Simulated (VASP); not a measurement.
Computed with PBEsol GGA, VASP's PBE PAW potentials (set 64) (plane waves; VASP 6.6.1).

VASP ran on this input.

**INCAR**
```
LREAL = .FALSE.
EDIFF = 1E-6   # SCF stop (eV)
ISMEAR = 0
LCHARG = .FALSE.
GGA = PS
SIGMA = 0.2   # width (eV)
NELM = 100
SYSTEM = Al
LASPH = .TRUE.   # aspherical one-centre terms
ALGO = Normal   # blocked Davidson
LWAVE = .FALSE.
ISIF = 2   # forces and stress, cell fixed
PREC = Accurate
ENCUT = 300
```

POSCAR:
```
Al
1
    0.0000000000     2.0497570000     2.0497570000
    2.0497570000     0.0000000000     2.0497570000
    2.0497570000     2.0497570000     0.0000000000
Al
1
Direct
  0.0000000000   0.0000000000   0.0000000000
```

KPOINTS:
```
Automatic mesh
0
Gamma
11 11 11
0 0 0
```

POTCAR, in this order: Al (PBE.64 set). Program: vasp_std.

What VASP printed:

OSZICAR:
```
       N       E                     dE             d eps       ncg     rms          rms(c)
DAV:   1    -0.315890033173E+01   -0.31589E+01   -0.63638E+02   725   0.187E+02
DAV:   2    -0.410899785521E+01   -0.95010E+00   -0.88308E+00   790   0.216E+01
DAV:   3    -0.411406211238E+01   -0.50643E-02   -0.50642E-02   750   0.166E+00
DAV:   4    -0.411406996064E+01   -0.78483E-05   -0.78490E-05   730   0.635E-02
DAV:   5    -0.411406999209E+01   -0.31457E-07   -0.31577E-07   755   0.315E-03    0.139E+00
DAV:   6    -0.409751459581E+01    0.16555E-01   -0.24118E-03   675   0.306E-01    0.790E-01
DAV:   7    -0.408631117750E+01    0.11203E-01   -0.65854E-03   675   0.488E-01    0.167E-01
DAV:   8    -0.408629515282E+01    0.16025E-04   -0.30857E-05   675   0.560E-02    0.880E-03
DAV:   9    -0.408629433120E+01    0.82162E-06   -0.56842E-07   660   0.489E-03
   1 F= -.40862943E+01 E0= -.40821987E+01  d E =-.819134E-02
```

**OUTCAR**
```
------------------------ aborting loop because EDIFF is reached ----------------------------------------
  FORCE on cell =-STRESS in cart. coord.  units (eV):
  Direction    XX          YY          ZZ          XY          YZ          ZX
  --------------------------------------------------------------------------------------
  Total       -0.4778361     -0.4778361     -0.4778361     -0.0000000      0.0000000      0.0000000
  in kB      -44.4480156    -44.4480156    -44.4480156     -0.0000000      0.0000000      0.0000000
  external PRESSURE =     -44.4480156 kB  Pullay stress =       0.0000000 kB
  volume of cell :       17.22
      direct lattice vectors                 reciprocal lattice vectors
     0.000000000  2.049757000  2.049757000    -0.243931354  0.243931354  0.243931354
     2.049757000  0.000000000  2.049757000     0.243931354 -0.243931354  0.243931354
     2.049757000  2.049757000  0.000000000     0.243931354  0.243931354 -0.243931354
 POSITION                                       TOTAL-FORCE (eV/Angst)
 -----------------------------------------------------------------------------------
      0.00000      0.00000      0.00000        -0.000000     -0.000000     -0.000000
 -----------------------------------------------------------------------------------
    total drift:                                0.000000     -0.000000     -0.000000
  FREE ENERGIE OF THE ION-ELECTRON SYSTEM (eV)
  ---------------------------------------------------
  free  energy   TOTEN  =        -4.0862943312 eV

  energy  without entropy=       -4.0781029951  energy(sigma->0) =       -4.08219866
```
(Selected blocks of OUTCAR.)

The structure is fcc Al from a computed database's entry, with its cell scaled on purpose; it is stretched here, hence the negative pressure. How it stands against other phases isn't given here. The cell was not relaxed at this level. The run is one of a series of settings (ISMEAR = 0, SIGMA = 0.2 against the base run), some of them coarse on purpose.
